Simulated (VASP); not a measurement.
Calculation: HSE06 screened hybrid, VASP's PBE PAW potentials (set 64) (plane waves; VASP 6.6.1).

VASP input:

### KPOINTS
```
Automatic mesh
0
Gamma
1 1 1
0 0 0
```

File POSCAR:
```
Ga35N35
1
    4.8683178924    -8.4321738171     0.0000000000
    4.8683178924     8.4321738171     0.0000000000
    0.0000000000     0.0000000000    10.5562839808
Ga N
35 35
Direct
  0.2218608583   0.1110608924   0.2497401734
  0.1106754825   0.2226216647   0.0021569037
  0.2218080659   0.1123714308   0.7490246664
  0.1135121561   0.2329322609   0.4948156488
  0.2182419944   0.4425027599   0.2585742356
  0.1106711765   0.5547123670   0.0022169606
  0.2206390094   0.4438486882   0.7511675717
  0.1132852692   0.5476304874   0.4949932826
  0.2218589237   0.7776059942   0.2497522883
  0.1110942544   0.8889252052   0.9994938870
  0.2218551472   0.7764515901   0.7491552261
  0.1105550685   0.8887403811   0.5000973632
  0.5535582259   0.1102109697   0.2498982896
  0.4437164391   0.2218114396   0.9996685650
  0.5551713802   0.1110816604   0.7504664330
  0.4421094935   0.2238352319   0.5022423414
  0.5541556497   0.4447154284   0.2510443084
  0.4429979162   0.5549201174   0.0010910116
  0.5585102683   0.4436661519   0.7501177848
  0.5541866525   0.7765078746   0.2510586081
  0.4437670367   0.8886760526   0.9996042884
  0.5585339160   0.7816083216   0.7500731329
  0.4420447210   0.8854179515   0.5023898238
  0.8856893654   0.1093955107   0.2502825890
  0.7776453762   0.2221894401   0.9995671148
  0.8905029632   0.1132044469   0.7486819462
  0.7750570679   0.2211296213   0.4997034479
  0.8856055245   0.4431410701   0.2503284623
  0.7784136690   0.5558537872   0.9996107055
  0.8904109401   0.4443366054   0.7488507884
  0.7793339900   0.5572914741   0.5012364119
  0.8883164366   0.7775945453   0.2497719599
  0.7784607415   0.8894313543   0.9996065887
  0.8899663091   0.7785009273   0.7502653529
  0.7796000485   0.8895313997   0.5011009082
  0.2206889522   0.1141556180   0.4383578187
  0.1095927047   0.2223744931   0.1909878385
  0.2208089753   0.1117420979   0.9379972626
  0.1126434825   0.2252904132   0.6839092590
  0.1095565273   0.5539880976   0.1910409091
  0.2208145556   0.4437817826   0.9401275812
  0.1125599294   0.5543648143   0.6840312804
  0.2206645453   0.7734805080   0.4383917428
  0.1110109453   0.8889051046   0.1882101943
  0.2208232390   0.7757971878   0.9380587088
  0.1122024147   0.8895418367   0.6880615307
  0.5523650670   0.1097390599   0.4386364660
  0.4432040405   0.2220714541   0.1877052870
  0.5551293633   0.1109484895   0.9384530148
  0.4440194800   0.2218892779   0.6895116474
  0.5654652861   0.4357788854   0.4348227566
  0.4390176428   0.5530128719   0.1924239541
  0.5558722492   0.4444141018   0.9401603222
  0.4461927629   0.5564970517   0.7115903799
  0.5656895194   0.7972067966   0.4347820237
  0.4431730237   0.8880666338   0.1876613053
  0.5559207682   0.7782442498   0.9400800143
  0.4440875949   0.8890481948   0.6895859748
  0.8896320429   0.1135406496   0.4383170510
  0.7758859957   0.2213790444   0.1879840959
  0.8901762935   0.1121685432   0.9377425939
  0.7770592679   0.2220632426   0.6880513494
  0.8895477762   0.4433255430   0.4383764265
  0.7766452487   0.5557648840   0.1877242265
  0.8901608090   0.4448413670   0.9378568351
  0.7801994639   0.5564148433   0.6889511839
  0.8898436715   0.7784928349   0.4382817515
  0.7766791048   0.8878006683   0.1876835425
  0.8892065199   0.7780090785   0.9382341573
  0.7803001993   0.8908571764   0.6888484444
```

INCAR:
```
LREAL=Auto   # projection in real space or not
PREC=Normal
LCHARG=.FALSE.
LHFCALC=.TRUE.
ISMEAR=0   # Gaussian
GGA=PE   # PBE
NELM=50   # most electronic steps
ISYM=0
SYSTEM=Ga35N35
EDIFF=1E-5
ISIF=0
LMAXMIX=4
NELECT=281.0
NUPDOWN=3
NELMIN=4
HFSCREEN=0.2
AEXX=0.25
ALGO=Normal
ISPIN=2   # spin-polarised
LWAVE=.FALSE.
SIGMA=0.05
MAGMOM=70*0.0429
LASPH=.TRUE.
ENCUT=400   # plane-wave cut-off (eV)
PRECFOCK=Fast
LORBIT=10
```

POTCAR, in this order: Ga N (PBE.64 set). Program: vasp_gam. Read from the step before: WAVECAR.

Output of the run:

OSZICAR:
```
       N       E                     dE             d eps       ncg     rms          rms(c)
DAV:   1    -0.502162602292E+03   -0.50216E+03   -0.22091E+01   744   0.123E+01    0.938E+00
DAV:   2    -0.502357083324E+03   -0.19448E+00   -0.89077E-01   856   0.180E+00    0.640E+00
DAV:   3    -0.502315909324E+03    0.41174E-01   -0.10538E-01   832   0.781E-01    0.375E+00
DAV:   4    -0.502296192424E+03    0.19717E-01   -0.25328E-02   824   0.336E-01    0.214E+00
DAV:   5    -0.502288893820E+03    0.72986E-02   -0.64525E-03   824   0.168E-01    0.118E+00
DAV:   6    -0.502286413675E+03    0.24801E-02   -0.16911E-03   816   0.924E-02    0.662E-01
DAV:   7    -0.502285573205E+03    0.84047E-03   -0.62858E-04   832   0.620E-02    0.367E-01
DAV:   8    -0.502285343934E+03    0.22927E-03   -0.36335E-04   848   0.385E-02    0.202E-01
DAV:   9    -0.502285286665E+03    0.57269E-04   -0.13112E-04   824   0.208E-02    0.113E-01
DAV:  10    -0.502285269870E+03    0.16795E-04   -0.58576E-05   728   0.173E-02    0.621E-02
DAV:  11    -0.502285267846E+03    0.20235E-05   -0.25130E-05   624   0.119E-02
   1 F= -.50228527E+03 E0= -.50228527E+03  d E =-.154834E-15  mag=     3.0000
```

### OUTCAR
```
------------------------ aborting loop because EDIFF is reached ----------------------------------------
  volume of cell :      866.68
      direct lattice vectors                 reciprocal lattice vectors
     4.868317892 -8.432173817  0.000000000     0.102704879 -0.059296690  0.000000000
     4.868317892  8.432173817  0.000000000     0.102704879  0.059296690  0.000000000
     0.000000000  0.000000000 10.556283981     0.000000000  0.000000000  0.094730305
  FREE ENERGIE OF THE ION-ELECTRON SYSTEM (eV)
  ---------------------------------------------------
  free  energy   TOTEN  =      -502.2852678464 eV

  energy  without entropy=     -502.2852678464  energy(sigma->0) =     -502.28526785

  exchange ACFDT corr.  =         0.00000000  see jH, gK, PRB 81, 115126

 total charge

# of ion       s       p       d       tot
------------------------------------------
    1        1.022   1.398   0.384   2.803
    2        1.021   1.398   0.385   2.805
    3        1.020   1.383   0.377   2.780
    4        1.045   1.237   0.281   2.563
    5        1.025   1.238   0.287   2.550
    6        1.021   1.398   0.385   2.805
    7        1.030   1.428   0.395   2.853
    8        1.045   1.238   0.281   2.564
    9        1.022   1.397   0.384   2.803
   10        1.020   1.390   0.380   2.790
   11        1.020   1.384   0.378   2.781
   12        1.024   1.367   0.367   2.758
   13        1.020   1.387   0.379   2.786
   14        1.022   1.397   0.384   2.803
   15        1.022   1.404   0.387   2.812
   16        1.029   1.417   0.390   2.837
   17        1.022   1.405   0.387   2.814
   18        1.016   1.364   0.370   2.750
   19        1.025   1.417   0.390   2.832
   20        1.022   1.405   0.387   2.814
   21        1.022   1.398   0.384   2.803
   22        1.025   1.416   0.390   2.831
   23        1.029   1.417   0.390   2.837
   24        1.021   1.395   0.383   2.800
   25        1.020   1.390   0.380   2.790
   26        1.021   1.387   0.379   2.787
   27        1.019   1.394   0.382   2.795
   28        1.021   1.395   0.383   2.799
   29        1.022   1.398   0.384   2.803
   30        1.021   1.387   0.379   2.787
   31        1.027   1.413   0.389   2.830
   32        1.022   1.394   0.382   2.797
   33        1.022   1.398   0.384   2.803
   34        1.023   1.400   0.385   2.808
   35        1.027   1.414   0.390   2.831
   36        1.243   2.424   0.000   3.667
   37        1.238   2.443   0.000   3.681
   38        1.238   2.446   0.000   3.684
   39        1.238   2.440   0.000   3.678
   40        1.238   2.443   0.000   3.681
   41        1.238   2.452   0.000   3.690
   42        1.238   2.440   0.000   3.678
   43        1.243   2.424   0.000   3.667
   44        1.237   2.449   0.000   3.687
   45        1.238   2.446   0.000   3.684
   46        1.238   2.449   0.000   3.687
   47        1.247   2.419   0.000   3.666
   48        1.237   2.450   0.000   3.687
   49        1.237   2.453   0.000   3.690
   50        1.237   2.457   0.000   3.694
   51        1.263   2.351   0.000   3.614
   52        1.239   2.433   0.000   3.672
   53        1.238   2.445   0.000   3.684
   54        1.270   2.341   0.000   3.610
   55        1.263   2.351   0.000   3.614
   56        1.237   2.450   0.000   3.687
   57        1.238   2.445   0.000   3.684
   58        1.237   2.457   0.000   3.694
   59        1.242   2.437   0.000   3.679
   60        1.237   2.451   0.000   3.688
   61        1.238   2.447   0.000   3.685
   62        1.238   2.452   0.000   3.689
   63        1.242   2.436   0.000   3.679
   64        1.237   2.450   0.000   3.687
   65        1.238   2.448   0.000   3.685
   66        1.238   2.454   0.000   3.692
   67        1.236   2.454   0.000   3.690
   68        1.237   2.450   0.000   3.687
   69        1.237   2.454   0.000   3.691
   70        1.238   2.454   0.000   3.691
--------------------------------------------------
tot         79.263 133.740  13.124 226.127

 magnetization (x)

# of ion       s       p       d       tot
------------------------------------------
    1        0.011  -0.001  -0.000   0.010
    2        0.007   0.000   0.000   0.008
    3        0.008  -0.001  -0.000   0.007
    4       -0.000   0.014   0.000   0.014
    5        0.001   0.011   0.000   0.012
    6        0.007   0.000   0.000   0.008
    7        0.006  -0.011   0.008   0.004
    8       -0.000   0.014   0.000   0.014
    9        0.011  -0.001  -0.000   0.010
   10        0.010  -0.001  -0.000   0.009
   11        0.008  -0.001  -0.000   0.007
   12        0.002   0.000  -0.000   0.002
   13        0.010  -0.002  -0.000   0.008
   14        0.008   0.000   0.000   0.009
   15        0.009  -0.002  -0.001   0.007
...
```
(Selected blocks of OUTCAR.)

The cell is charged, with a uniform compensating background. The supercell is sampled at Γ alone, which is coarse: total energies, pressure and levels can be off, energies of defects by several tenths of an eV.

The cell is a supercell with a defect, built from GaN (wurtzite): vac_Ga-vac_N, charge -1. The total moment is held at 3 μB (NUPDOWN), a high-spin state that needn't be the ground state: the highest filled spin-up level (4.46 eV) lies above the lowest empty spin-down level (3.45 eV). The cell's shape comes from a PBE relaxation.
